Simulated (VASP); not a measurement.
VASP input:

**KPOINTS**
```
Automatic mesh
0
Gamma
4 4 3
0 0 0
```

**INCAR**
```
SYSTEM = HoAs
PREC = Accurate
ENCUT = 400
EDIFF = 1E-6
NELM = 40
ALGO = Normal
LREAL = .FALSE.
LASPH = .TRUE.
ISMEAR = 0
SIGMA = 0.05
GGA = PE
LMAXMIX = 6
LWAVE = .FALSE.
LCHARG = .FALSE.
ISIF = 2
```

**POSCAR**
```
HoAs
1
    4.5070820000     0.0000000000     0.0000000000
   -2.2535410000     3.9032480000     0.0000000000
    0.0000000000     0.0000000000     7.3815600000
Ho As
2 3
Direct
  0.6666670000   0.3333330000   0.0000000000
  0.3333330000   0.6666670000   0.5000000000
  0.6666670000   0.3333330000   0.6252000000
  0.3333330000   0.6666670000   0.1252000000
  0.3833330000   0.7166670000   0.1752000000
```

POTCAR, in this order: Ho_3 As (PBE.64 set). Program: vasp_std.

What VASP printed:

**standard output**
```
 POSCAR found type information on POSCAR HoAs
 POSCAR found :  2 types and       5 ions
 Reading from existing POTCAR
 Reading from existing POTCAR
 LDA part: xc-table for (Slater+PW92), standard interpolation

 -----------------------------------------------------------------------------
|                                                                             |
|           W    W    AA    RRRRR   N    N  II  N    N   GGGG   !!!           |
|           W    W   A  A   R    R  NN   N  II  NN   N  G    G  !!!           |
|           W    W  A    A  R    R  N N  N  II  N N  N  G       !!!           |
|           W WW W  AAAAAA  RRRRR   N  N N  II  N  N N  G  GGG   !            |
|           WW  WW  A    A  R   R   N   NN  II  N   NN  G    G                |
|           W    W  A    A  R    R  N    N  II  N    N   GGGG   !!!           |
|                                                                             |
|     The distance between some ions is very small. Please check the          |
|     nearest-neighbor list in the OUTCAR file.                               |
|     I HOPE YOU KNOW WHAT YOU ARE DOING!                                     |
|                                                                             |
 -----------------------------------------------------------------------------

 POSCAR, INCAR and KPOINTS ok, starting setup
 WAVECAR not read
 entering main loop
       N       E                     dE             d eps       ncg     rms          rms(c)
DAV:   1     0.813102659198E+03    0.81310E+03   -0.11746E+04  1160   0.120E+03
DAV:   2     0.559608985517E+03   -0.25349E+03   -0.24782E+03  1692   0.594E+02
DAV:   3     0.532510794909E+03   -0.27098E+02   -0.26336E+02  1872   0.134E+02
DAV:   4     0.530914112643E+03   -0.15967E+01   -0.14134E+01  1872   0.254E+01
DAV:   5     0.530816290945E+03   -0.97822E-01   -0.88116E-01  1816   0.665E+00    0.195E+02
DAV:   6     0.535164354848E+03    0.43481E+01   -0.72418E+00  1664   0.134E+01    0.113E+02
DAV:   7     0.536594500331E+03    0.14301E+01   -0.70702E+00  1784   0.125E+01    0.205E+01
DAV:   8     0.537343618088E+03    0.74912E+00   -0.68062E+00  1760   0.130E+01    0.429E+00
DAV:   9     0.537378852660E+03    0.35235E-01   -0.50910E-01  1688   0.516E+00    0.142E+00
DAV:  10     0.537394446026E+03    0.15593E-01   -0.12760E-01  1872   0.220E+00    0.996E-01
DAV:  11     0.537393145202E+03   -0.13008E-02   -0.14128E-02  1560   0.800E-01    0.849E-01
DAV:  12     0.537393745724E+03    0.60052E-03   -0.15475E-03  1672   0.255E-01    0.217E-01
DAV:  13     0.537394344594E+03    0.59887E-03   -0.47283E-03  1672   0.380E-01    0.639E-02
DAV:  14     0.537394335245E+03   -0.93499E-05   -0.45793E-04  1376   0.135E-01    0.106E-01
DAV:  15     0.537394331124E+03   -0.41204E-05   -0.66061E-05  1984   0.467E-02    0.297E-02
DAV:  16     0.537394327081E+03   -0.40428E-05   -0.53471E-06  1360   0.152E-02    0.664E-02
DAV:  17     0.537394329625E+03    0.25437E-05   -0.90436E-06  1584   0.174E-02    0.568E-03
DAV:  18     0.537394329835E+03    0.21017E-06   -0.12055E-06   844   0.724E-03
   1 F= 0.53739433E+03 E0= 0.53739736E+03  d E =-.605263E-02
```

**OUTCAR**
```
------------------------ aborting loop because EDIFF is reached ----------------------------------------
  FORCE on cell =-STRESS in cart. coord.  units (eV):
  Direction    XX          YY          ZZ          XY          YZ          ZX
  --------------------------------------------------------------------------------------
  Total       54.7041198    166.2895790    601.1369299     95.0238893    310.3995627    179.5440106
  in kB      674.9333022   2051.6621976   7416.7601022   1172.3941010   3829.6750331   2215.1938906
  external PRESSURE =    3381.1185340 kB  Pullay stress =       0.0000000 kB
  volume of cell :      129.86
      direct lattice vectors                 reciprocal lattice vectors
     4.507082000  0.000000000  0.000000000     0.221873043  0.128098445  0.000000000
    -2.253541000  3.903248000  0.000000000     0.000000000  0.256196890  0.000000000
     0.000000000  0.000000000  7.381560000     0.000000000  0.000000000  0.135472719
 POSITION                                       TOTAL-FORCE (eV/Angst)
 -----------------------------------------------------------------------------------
      2.25354      1.30108      0.00000         0.240200      0.760623     -0.359361
     -0.00000      2.60217      3.69078        -0.218980     -0.358076      3.791870
      2.25354      1.30108      4.61495         0.023333     -0.006184      0.551765
     -0.00000      2.60217      0.92417      -488.385102   -845.790814  -1599.612516
      0.11267      2.79733      1.29325       488.340549    845.394452   1595.628243
 -----------------------------------------------------------------------------------
    total drift:                                0.000100      0.000151      0.000541
  FREE ENERGIE OF THE ION-ELECTRON SYSTEM (eV)
  ---------------------------------------------------
  free  energy   TOTEN  =       537.3943298352 eV

  energy  without entropy=      537.4003824638  energy(sigma->0) =      537.39735615
```
(Selected blocks of OUTCAR.)

Task: Read input and log: which fault does this run have?
A) one atom is typed twice, on or next to the same site
B) SIGMA is far too large
C) the tetrahedron method needs a mesh, and KPOINTS holds a single point
D) a hybrid functional was run with ALGO = VeryFast

Result: A, one atom is typed twice, on or next to the same site. The run ends without an error.

To mend it, correct POSCAR.
### POSCAR
```
HoAs
1
    4.5070820000     0.0000000000     0.0000000000
   -2.2535410000     3.9032480000     0.0000000000
    0.0000000000     0.0000000000     7.3815600000
Ho As
2 2
Direct
  0.6666670000   0.3333330000   0.0000000000
  0.3333330000   0.6666670000   0.5000000000
  0.6666670000   0.3333330000   0.6252000000
  0.3333330000   0.6666670000   0.1252000000
```
The mended run (a hypothetical wurtzite cell of HoAs, PBE GGA, plane waves, VASP's PBE PAW potentials (set 64)) converges, and its OSZICAR ends with
```
   1 F= -.22484767E+02 E0= -.22484767E+02  d E =-.685089E-18
```

With the extra As atom the electron count is odd (33) and the run is not spin-polarised, which forces a metal. The mended cell has 28 electrons and a gap. The 4f electrons are frozen in the core of the lanthanide potential, so 4f levels, which can set the real gap, and their magnetism are missing.
